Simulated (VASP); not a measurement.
A convergence study with VASP on GaN (zinc blende): one setting is varied, all else stays as given below, so the limit is that of these other settings.

```
GaN
1.0
    0.00000     2.26000     2.26000
    2.26000     0.00000     2.26000
    2.26000     2.26000     0.00000
Ga N
1 1
Cartesian
  0.00000   0.00000   0.00000
  1.13000   1.13000   1.13000
```

Calculation: PBE GGA, VASP's PBE PAW potentials (set 64) (plane waves; VASP). The tightest run used: 700 eV cut-off, 15×15×15 Monkhorst-Pack mesh, Gaussian smearing of 0.050 eV, potentials Ga_d N.

The reference is 15×15×15 mesh, which took about 30 core-seconds. The timings are rough (shared machines, no repeats); factors under 2 mean little.

**Question.** Of the settings 1×1×1 mesh; 2×2×2 mesh; 3×3×3 mesh; 4×4×4 mesh; 5×5×5 mesh; 6×6×6 mesh; 7×7×7 mesh; 8×8×8 mesh; 9×9×9 mesh; 10×10×10 mesh; 11×11×11 mesh; 12×12×12 mesh; 13×13×13 mesh; 14×14×14 mesh; 15×15×15 mesh, which is the lowest that keeps the difference from the reference in E (eV/atom) within 0.005 from there on, and what does it cost?

**Answer.** 6×6×6 mesh; its cost over the reference is about 1/2.
```csv
setting,difference in E (eV/atom),cost over the reference
1×1×1 mesh,8.1583,about 1/8
2×2×2 mesh,0.0310,about 1/8
3×3×3 mesh,0.1478,about 1/6
4×4×4 mesh,0.0001,about 1/4
5×5×5 mesh,0.0080,about 1/5
6×6×6 mesh,0.0000,about 1/2
7×7×7 mesh,0.0008,about 1/3
8×8×8 mesh,0.0000,within a factor of 2
9×9×9 mesh,0.0001,within a factor of 2
10×10×10 mesh,0.0000,within a factor of 2
11×11×11 mesh,0.0000,within a factor of 2
12×12×12 mesh,0.0000,within a factor of 2
13×13×13 mesh,0.0000,within a factor of 2
14×14×14 mesh,0.0000,about 3 times
15×15×15 mesh,0.0000,reference
```

Left out are rungs that failed or repeat a setting and relaxations that didn't move; long series are thinned to 24 rows.

The compound is GaN in the zinc blende structure, a metastable form; wurtzite is the usual one. The cell was not relaxed at this level.
